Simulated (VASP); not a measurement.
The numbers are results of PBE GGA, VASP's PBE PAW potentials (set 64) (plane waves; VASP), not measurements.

Input for VASP

File POSCAR:
```
CoAl
5.6996690
  0.4999999658   0.0000000000   0.0000000000
  0.0000000000   0.4999999658   0.0000000000
  0.0000000000   0.0000000000   0.4999999658
Al Co
1 1
Direct
  0.5000000000   0.5000000000   0.5000000000
  0.0000000000   0.0000000000   0.0526346391
```

KPOINTS:
```
kpoints
0
gamma
12 12 12
```

**INCAR**
```
ALGO=Normal
EDIFF=1E-7
ENCUT=480
GGA=PE
ISIF=2
ISMEAR=1
LASPH=T
LCHARG=F
LMAXMIX=4
LREAL=F
LWAVE=F
NELM=100
PREC=Accurate
SIGMA=0.1
SYSTEM=CoAl
```

POTCAR, in this order: Al Co (PBE.64 set). Program: vasp_std.

Estimate the energy per atom (σ→0), pressure, largest force, band gap (on the k-mesh).

```
Property                                                     Value
------------------------  ----------------------------------------
energy per atom (σ→0)                               -5.953 eV/atom
band gap (on the k-mesh)  none (metal, semimetal or under 0.01 eV)
pressure                                                  1.99 GPa
largest force                                      0.02134 Ha/bohr
```

**OSZICAR**
```
...
DAV:   8    -0.119198206639E+02    0.70099E-02   -0.21900E-01  4122   0.412E+00    0.117E+00
DAV:   9    -0.119059239143E+02    0.13897E-01   -0.45203E-02  4844   0.302E+00    0.298E-01
DAV:  10    -0.119054625197E+02    0.46139E-03   -0.15322E-03  5200   0.546E-01    0.131E-01
DAV:  11    -0.119054441628E+02    0.18357E-04   -0.61533E-05  4616   0.717E-02    0.363E-02
DAV:  12    -0.119054386131E+02    0.55497E-05   -0.27785E-05  4772   0.736E-02    0.103E-02
DAV:  13    -0.119054384030E+02    0.21009E-06   -0.63609E-07  4426   0.708E-03    0.138E-03
DAV:  14    -0.119054384173E+02   -0.14235E-07   -0.15914E-08  2150   0.161E-03
   1 F= -.11905438E+02 E0= -.11905407E+02  d E =-.941602E-04
```

The compound is CoAl in the CsCl type structure. This cell was strained or had an atom moved on purpose. The run is not spin-polarised, so no magnetic state was tried.
